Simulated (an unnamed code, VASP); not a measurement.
# Cross-check of Pt16Cl (Pt(111)-c(4x2)-Cl, fcc site) between VASP and the unnamed code

Wanted: the spread between two codes on one cell, functional and k mesh. The cell is taken from a series of runs on this material, whose earlier steps may have relaxed, scaled, displaced or heated it; both programs get it as it stands.

Main program and level: unnamed code; plane waves, with VASP 6.6.1 beside it; PBE.

## Step 1: The starting structure

The cell holds 17 atoms: 16 Pt and 1 Cl. Cell: a = 5.544 Å, b = 4.801 Å, c = 25.614 Å, α = 90.0°, β = 90.0°, γ = 90.0°. Vacuum lies along c.

## Step 2: VASP: single point, PBE

A single point takes one fixed geometry, so differences don't come from the geometry; what else differs is listed under the comparison.

Lines of VASP's logs that name or quote its potential files are left out.

The input, INCAR:

```
SYSTEM = Pt16Cl
PREC = Accurate
ENCUT = 400
EDIFF = 1E-06
NELM = 120
ISMEAR = -1
SIGMA = 0.05
LREAL = .FALSE.
ALGO = Normal
GGA = PE
NBANDS = 103
LASPH = .TRUE.
LORBIT = 11
LWAVE = .FALSE.
LCHARG = .FALSE.
ISIF = 2
LDIPOL = .TRUE.
IDIPOL = 3
DIPOL = 0.5 0.5 0.478
LVHAR = .TRUE.
GGA_COMPAT = .FALSE.
NELMDL = -8
KPAR = 4
```

The input, POSCAR:

```
Pt16Cl
1.0
    5.5437171645      0.0000000000      0.0000000000
    0.0000000000      4.8009998959      0.0000000000
    0.0000000000      0.0000000000     25.6144430821
Pt Cl
16 1
Direct
    0.0000000000      0.0000000000      0.3318440293
    0.2500000000      0.5000000000      0.3318440293
    0.5000000000      0.0000000000      0.3318440293
    0.7500000000      0.5000000000      0.3318440293
    0.0000000000      0.6666666700      0.4202009398
    0.2500000000      0.1666666700      0.4202009398
    0.5000000000      0.6666666700      0.4202009398
    0.7500000000      0.1666666700      0.4202009398
    0.9987308713      0.3138282980      0.5093008398
    0.2500000000      0.8152128453      0.5099202041
    0.5012691287      0.3138282980      0.5093008398
    0.7500000000      0.8184281649      0.5154062358
    0.9948815614      0.9278133578      0.6054056383
    0.2500000000      0.4357454755      0.5981004580
    0.5051184386      0.9278133578      0.6054056383
    0.7500000000      0.4262012757      0.6018594611
    0.2500000000      0.9635932258      0.6828225519
```

The input, KPOINTS:

```
Automatic mesh
0
Gamma
12 12 1
0 0 0
```

Potentials, in the order of the species: Pt and Cl (PBE family, release 64).

On the command line:

```
$ mpirun -np 4 vasp_std
```

Numbers of over 12 decimals in the logs are rounded to 6 here.

The log of the run:

```text
[banner, memory and clock lines left out]
running    4 mpi-ranks, on    1 nodes
 distrk:  each k-point on    1 cores,    4 groups
 distr:  one band on    1 cores,    1 groups

 POSCAR found type information on POSCAR PtCl
 POSCAR found :  2 types and      17 ions
|                                                                             |
|               ----> ADVICE to this user running VASP <----                  |
|                                                                             |
|     You have a (more or less) 'large supercell' and for larger cells it     |
|     might be more efficient to use real-space projection operators.         |
|     Therefore, try LREAL= Auto in the INCAR file.                           |
|     Mind: For very accurate calculation, you might also keep the            |
|     reciprocal projection scheme (i.e. LREAL=.FALSE.).                      |
|                                                                             |

 LDA part: xc-table for (Slater+PW92), standard interpolation
 POSCAR, INCAR and KPOINTS ok, starting setup
 FFT: planning ... GRIDC
 FFT: planning ... GRID_SOFT
 FFT: planning ... GRID
 WAVECAR not read
 entering main loop
       N       E                     dE             d eps       ncg     rms          rms(c)
DAV:   1     0.103312647772E+04    0.10331E+04   -0.64458E+04 10118   0.113E+03
DAV:   2    -0.253648590225E+02   -0.10585E+04   -0.97821E+03 12216   0.260E+02
DAV:   3    -0.995802942017E+02   -0.74215E+02   -0.68423E+02 11757   0.647E+01
DAV:   4    -0.102097023209E+03   -0.25167E+01   -0.24746E+01 12015   0.121E+01
DAV:   5    -0.102184505387E+03   -0.87482E-01   -0.87412E-01 12786   0.223E+00
DAV:   6    -0.102187508752E+03   -0.30034E-02   -0.30030E-02 12845   0.394E-01
DAV:   7    -0.102187614089E+03   -0.10534E-03   -0.10532E-03 13009   0.711E-02
DAV:   8    -0.102187618440E+03   -0.43513E-05   -0.43513E-05 12189   0.134E-02    0.439E+01
DAV:   9    -0.984320522225E+02    0.37556E+01   -0.20222E+01 11160   0.194E+01    0.321E+01
DAV:  10    -0.171896777126E+03   -0.73465E+02   -0.20207E+02 15025   0.886E+01    0.697E+01
DAV:  11    -0.125195094083E+03    0.46702E+02   -0.21398E+02 14169   0.565E+01    0.461E+01
DAV:  12    -0.107621798101E+03    0.17573E+02   -0.72867E+01 12073   0.392E+01    0.279E+01
DAV:  13    -0.104673938118E+03    0.29479E+01   -0.40820E+01 11151   0.262E+01    0.245E+01
DAV:  14    -0.965809239421E+02    0.80930E+01   -0.28580E+01 11489   0.250E+01    0.115E+01
[...]
DAV:  38    -0.958110111064E+02   -0.43130E-04   -0.68882E-06  8081   0.847E-03    0.687E-03
DAV:  39    -0.958110245430E+02   -0.13437E-04   -0.10554E-06  6880   0.318E-03    0.104E-02
DAV:  40    -0.958110336358E+02   -0.90927E-05   -0.89140E-07  6824   0.297E-03    0.718E-03
DAV:  41    -0.958110470922E+02   -0.13456E-04   -0.85577E-07  7480   0.196E-03    0.959E-03
DAV:  42    -0.958110495817E+02   -0.24895E-05   -0.13276E-06  6741   0.370E-03    0.371E-03
DAV:  43    -0.958110525026E+02   -0.29208E-05   -0.72258E-07  6738   0.234E-03    0.886E-04
DAV:  44    -0.958110542751E+02   -0.17725E-05   -0.96020E-08  6301   0.870E-04    0.117E-03
DAV:  45    -0.958110550002E+02   -0.72510E-06   -0.85393E-08  6386   0.700E-04
   1 F= -.95811055E+02 E0= -.95683821E+02  d E =-.254469E+00
```

Parts of OUTCAR (step 2):

```text
ion  position               nearest neighbor table
   1  0.000  0.000  0.332-   5 2.77   3 2.77   3 2.77   2 2.77   2 2.77   4 2.77   4 2.77   8 2.77
                             6 2.77
   2  0.250  0.500  0.332-   6 2.77   4 2.77   4 2.77   3 2.77   1 2.77   3 2.77   1 2.77   7 2.77
                             5 2.77
   3  0.500  0.000  0.332-   7 2.77   1 2.77   1 2.77   2 2.77   2 2.77   4 2.77   4 2.77   8 2.77
                             6 2.77
   4  0.750  0.500  0.332-   8 2.77   2 2.77   2 2.77   1 2.77   1 2.77   3 2.77   3 2.77   5 2.77
                             7 2.77
   5  0.000  0.667  0.420-   1 2.77   7 2.77   7 2.77   8 2.77   6 2.77   8 2.77   6 2.77   2 2.77
                             4 2.77  10 2.78   9 2.84  12 2.90
   6  0.250  0.167  0.420-   9 2.77  11 2.77   2 2.77   8 2.77   8 2.77   5 2.77   5 2.77   7 2.77
                             7 2.77   1 2.77   3 2.77  10 2.85
   7  0.500  0.667  0.420-   3 2.77   5 2.77   5 2.77   8 2.77   6 2.77   8 2.77   6 2.77   2 2.77
                             4 2.77  10 2.78  11 2.84  12 2.90
   8  0.750  0.167  0.420-   9 2.76  11 2.76   4 2.77   6 2.77   6 2.77   7 2.77   5 2.77   7 2.77
                             5 2.77   3 2.77   1 2.77  12 2.96
   9  0.999  0.314  0.509-  14 2.73  12 2.75  11 2.76   8 2.76   6 2.77  10 2.77  10 2.78  11 2.79
                            12 2.79  16 2.80   5 2.84  13 3.08
  10  0.250  0.815  0.510-   9 2.77  11 2.77  12 2.78  12 2.78   5 2.78   7 2.78  11 2.78   9 2.78
                             6 2.85  15 2.88  13 2.88  14 2.90
  11  0.501  0.314  0.509-  14 2.73  12 2.75   9 2.76   8 2.76   6 2.77  10 2.77  10 2.78   9 2.79
                            12 2.79  16 2.80   7 2.84  15 3.08
  12  0.750  0.818  0.515-  13 2.73  15 2.73   9 2.75  11 2.75  10 2.78  10 2.78  11 2.79   9 2.79
                             5 2.90   7 2.90  16 2.91   8 2.96
  13  0.995  0.928  0.605-  17 2.44  15 2.72  12 2.73  16 2.75  14 2.76  16 2.77  14 2.83  15 2.83
                            10 2.88   9 3.08
  14  0.250  0.436  0.598-   9 2.73  11 2.73  13 2.76  15 2.76  16 2.77  16 2.77  15 2.83  13 2.83
                            10 2.90
  15  0.505  0.928  0.605-  17 2.44  13 2.72  12 2.73  16 2.75  14 2.76  16 2.77  14 2.83  13 2.83
                            10 2.88  11 3.08
  16  0.750  0.426  0.602-  13 2.75  15 2.75  13 2.77  15 2.77  14 2.77  14 2.77   9 2.80  11 2.80
                            12 2.91
  17  0.250  0.964  0.683-  13 2.44  15 2.44

  LATTYP: Found a simple orthorhombic cell.
 ALAT       =     4.8009998959
 B/A-ratio  =     1.1547005384
 C/A-ratio  =     5.3352309180

 Subroutine GETGRP returns: Found  2 space group operations
 (whereof  1 operations were pure point group operations)

The static configuration has the point symmetry C_1 .
 The point group associated with its full space group is C_1h.

 Found     49 irreducible k-points:

   k-points           NKPTS =     49   k-points in BZ     NKDIM =     49   number of bands    NBANDS=    103

   dimension x,y,z NGX =    36 NGY =   32 NGZ =  168
   dimension x,y,z NGXF=    72 NGYF=   64 NGZF=  336

   ENCUT  =  400.0 eV  29.40 Ry    5.42 a.u.   9.04  7.83 41.77*2*pi/ulx,y,z

   NELECT =     167.0000    total number of electrons

 k-points in reciprocal lattice and weights: Automatic mesh
   0.00000000  0.00000000  0.00000000       0.007
   0.08333333  0.00000000  0.00000000       0.014
   0.16666667  0.00000000  0.00000000       0.014
   0.25000000  0.00000000  0.00000000       0.014
   0.33333333  0.00000000  0.00000000       0.014
   0.41666667  0.00000000  0.00000000       0.014
   0.50000000  0.00000000  0.00000000       0.007
   0.00000000  0.08333333  0.00000000       0.014
   0.08333333  0.08333333  0.00000000       0.028
[...]
0.41666667  0.50000000  0.00000000       0.014
   0.50000000  0.50000000  0.00000000       0.007

 dipolmoment           0.000000      0.000000     -0.014164 electrons x Angstroem

 average (electrostatic) potential at core
       1 -73.1317       2 -73.0571       3 -73.1317       4 -73.1260       5 -73.5049
       6 -73.6146       7 -73.5049       8 -73.5694       9 -73.5214      10 -73.4568
      11 -73.5214      12 -73.6018      13 -73.4311      14 -73.0647      15 -73.4311
      16 -72.9896      17 -95.6979

 E-fermi :   0.5508

 k-point     1 :       0.0000    0.0000    0.0000
  band No.  band energies     occupation
    ...
     76       0.3508      1.96402
     77       0.4137      1.87898
     78       0.4805      1.60605
     79       0.5801      0.71519
     80       0.5889      0.63675
     81       0.6720      0.16287
     82       0.7367      0.04746
     83       0.7634      0.02807
     84       0.7760      0.02189
     85       0.8008      0.01340
    ...

 k-point     2 :       0.0833    0.0000    0.0000
  band No.  band energies     occupation
    ...
     77       0.3785      1.93823
     78       0.4463      1.78002
     79       0.4578      1.73078
     80       0.5426      1.08154
     81       0.5811      0.70586
     82       0.6595      0.20440
     83       0.7157      0.07130
     84       0.7481      0.03797
     85       0.7756      0.02206
     86       0.9055      0.00166
    ...

 k-point     3 :       0.1667    0.0000    0.0000
  band No.  band energies     occupation
    ...
     80       0.4286      1.84023
     81       0.4469      1.77754
     82       0.5537      0.97090
     83       0.5597      0.91160
     84       0.5838      0.68161
     85       0.6603      0.20144
     86       0.6959      0.10418
     87       0.8633      0.00385
     88       1.2250      0.00000
     89       1.3423      0.00000
    ...

  Total       -6.6975282     -5.2329722      3.6660248      0.0000000     -0.3981245      0.0000000
  in kB      -15.7400988    -12.2981938      8.6156551      0.0000000     -0.9356465      0.0000000
  external PRESSURE =      -6.4742125 kB  Pullay stress =       0.0000000 kB

  energy-cutoff  :      400.00
  volume of cell :      681.74
      direct lattice vectors                 reciprocal lattice vectors
     5.543717165  0.000000000  0.000000000     0.180384383  0.000000000  0.000000000
     0.000000000  4.800999896  0.000000000     0.000000000  0.208289944  0.000000000
     0.000000000  0.000000000 25.614443082     0.000000000  0.000000000  0.039040474

 POSITION                                       TOTAL-FORCE (eV/Angst)
 -----------------------------------------------------------------------------------
      0.00000      0.00000      8.50000         0.025591      0.056052     -0.452030
      1.38593      2.40050      8.50000         0.000000     -0.068704     -0.692108
      2.77186      0.00000      8.50000        -0.025591      0.056052     -0.452030
      4.15779      2.40050      8.50000         0.000000      0.092058     -0.451734
      0.00000      3.20067     10.76321        -0.112054      0.049533      0.609574
      1.38593      0.80017     10.76321         0.000000     -0.028613      0.383258
      2.77186      3.20067     10.76321         0.112054      0.049533      0.609574
      4.15779      0.80017     10.76321         0.000000     -0.190464      0.532990
      5.53668      1.50669     13.04546         0.008283     -0.005604      0.012514
      1.38593      3.91384     13.06132         0.000000      0.010385     -0.006640
      2.77889      1.50669     13.04546        -0.008283     -0.005604      0.012514
      4.15779      3.92927     13.20184         0.000000      0.004955      0.052458
      5.51534      4.45443     15.50713        -0.013449     -0.014035      0.004309
      1.38593      2.09201     15.32001         0.000000      0.016000     -0.037227
      2.80023      4.45443     15.50713         0.013449     -0.014035      0.004309
      4.15779      2.04619     15.41629         0.000000     -0.007515     -0.042129
      1.38593      4.62621     17.49012         0.000000      0.000007     -0.087603
 -----------------------------------------------------------------------------------
    total drift:                                0.000000      0.000006      0.000951

  FREE ENERGIE OF THE ION-ELECTRON SYSTEM (eV)
  ---------------------------------------------------
  free  energy   TOTEN  =       -95.8110550002 eV

  energy  without entropy=      -95.5565860581  energy(sigma->0) =      -95.68382053

 vacuum level on the upper side and lower side of the slab         6.169         6.266

 total charge
# of ion       s       p       d       tot
------------------------------------------
    1        0.639   0.475   8.010   9.124
    2        0.640   0.472   8.019   9.130
    3        0.639   0.475   8.010   9.124
    4        0.636   0.475   8.012   9.123
    5        0.622   0.583   8.037   9.242
    6        0.630   0.600   8.025   9.255
    7        0.622   0.583   8.037   9.242
    8        0.628   0.592   8.029   9.249
    9        0.627   0.581   8.024   9.232
   10        0.616   0.561   8.026   9.203
   11        0.627   0.581   8.024   9.232
   12        0.628   0.573   8.002   9.203
   13        0.616   0.526   7.999   9.142
   14        0.614   0.454   8.058   9.126
   15        0.616   0.526   7.999   9.142
   16        0.630   0.453   8.036   9.118
   17        1.608   3.404   0.000   5.012
--------------------------------------------------
tot         11.637  11.914 128.347 151.898

[... 3 further parts left out ...]
```

[end of part 1 of 2]

[Lines on the potential files, build, host, timing and source positions are cut from VASP's logs without a mark.]

[Logs are printed without paths, hosts, clocks, repeated set-up lines and the standing remarks that a program may print on its own settings, such as how far it seeks lower states.]

[Hosts, paths, dates, database ids (printed as entryN), source tags and the programs' standing remarks are cut or masked in the printed files.]

[VASP runs that did not converge can be left out without a line of their own.]
